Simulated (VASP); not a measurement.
Method: PBE GGA, VASP's PBE PAW potentials (set 64) (plane waves; VASP 6.6.1).

A VASP calculation is set up with these files.

INCAR:
```
ALGO=Normal
EDIFF=1E-7
ENCUT=480
GGA=PE
ISIF=2
ISMEAR=1
LASPH=.True.
LCHARG=.False.
LMAXMIX=6
LREAL=.False.
LWAVE=.False.
NELM=100
PREC=Accurate
SIGMA=0.1
SYSTEM=Tm
```

POSCAR:
```
Tm
1
    1.7948674260    -3.0910070770     0.0000000000
    1.7640463280     3.0732125082     0.0000000000
    0.0000000000     0.0000000000     5.5223051023
Tm
2
Direct
  0.3333330000   0.6666670000   0.2500000000
  0.6666670000   0.3333330000   0.7500000000
```

**KPOINTS**
```
Automatic mesh
0
Gamma
12 12 6
0 0 0
```

POTCAR, in this order: Tm_3 (PBE.64 set). Program: vasp_std.

Output of the run:

### OSZICAR
```
       N       E                     dE             d eps       ncg     rms          rms(c)
DAV:   1     0.599197764602E+02    0.59920E+02   -0.81789E+03  7736   0.123E+03
DAV:   2    -0.467156570032E+01   -0.64591E+02   -0.63522E+02  8009   0.377E+02
DAV:   3    -0.883143084121E+01   -0.41599E+01   -0.38968E+01 12698   0.585E+01
DAV:   4    -0.894537519904E+01   -0.11394E+00   -0.11204E+00 12215   0.813E+00
DAV:   5    -0.894671441892E+01   -0.13392E-02   -0.13378E-02 10832   0.791E-01    0.236E+01
DAV:   6    -0.894188817334E+01    0.48262E-02   -0.32939E-02 11912   0.217E+00    0.141E+01
DAV:   7    -0.895480551890E+01   -0.12917E-01   -0.58324E-02 11564   0.283E+00    0.383E-01
DAV:   8    -0.895455589874E+01    0.24962E-03   -0.33296E-03  9896   0.522E-01    0.932E-02
DAV:   9    -0.895457157278E+01   -0.15674E-04   -0.25382E-04 12631   0.169E-01    0.310E-02
DAV:  10    -0.895456463024E+01    0.69425E-05   -0.28257E-05 10983   0.488E-02    0.400E-02
DAV:  11    -0.895456531479E+01   -0.68456E-06   -0.29916E-06  9729   0.171E-02    0.264E-03
DAV:  12    -0.895456557921E+01   -0.26442E-06   -0.25265E-07  6182   0.574E-03    0.878E-04
DAV:  13    -0.895456555842E+01    0.20788E-07   -0.47459E-08  4733   0.397E-03
   1 F= -.89545656E+01 E0= -.89553141E+01  d E =0.224551E-02
```

### OUTCAR
```
------------------------ aborting loop because EDIFF is reached ----------------------------------------
  FORCE on cell =-STRESS in cart. coord.  units (eV):
  Direction    XX          YY          ZZ          XY          YZ          ZX
  --------------------------------------------------------------------------------------
  Total        0.0427760      0.0446419      0.0023788      0.1365746      0.0000000      0.0000000
  in kB        1.1314497      1.1808047      0.0629215      3.6124786      0.0000000      0.0000000
  external PRESSURE =       0.7917253 kB  Pullay stress =       0.0000000 kB
  volume of cell :       60.57
      direct lattice vectors                 reciprocal lattice vectors
     1.794867426 -3.091007077  0.000000000     0.280180484 -0.160825635  0.000000000
     1.764046328  3.073212508  0.000000000     0.281802790  0.163635552  0.000000000
     0.000000000  0.000000000  5.522305102     0.000000000  0.000000000  0.181083801
 POSITION                                       TOTAL-FORCE (eV/Angst)
 -----------------------------------------------------------------------------------
      1.77432      1.01847      1.38058        -0.011728     -0.000059      0.000000
      1.78459     -1.03627      4.14173         0.011728      0.000059     -0.000000
 -----------------------------------------------------------------------------------
    total drift:                                0.000000      0.000000      0.000000
  FREE ENERGIE OF THE ION-ELECTRON SYSTEM (eV)
  ---------------------------------------------------
  free  energy   TOTEN  =        -8.9545655584 eV

  energy  without entropy=       -8.9568110658  energy(sigma->0) =       -8.95531406
```
(Selected blocks of OUTCAR.)

The 4f electrons are frozen in the core of the lanthanide potential, so 4f levels, which can set the real gap, and their magnetism are missing.

The compound is Tm in the hcp structure. This cell was strained or had an atom moved on purpose.
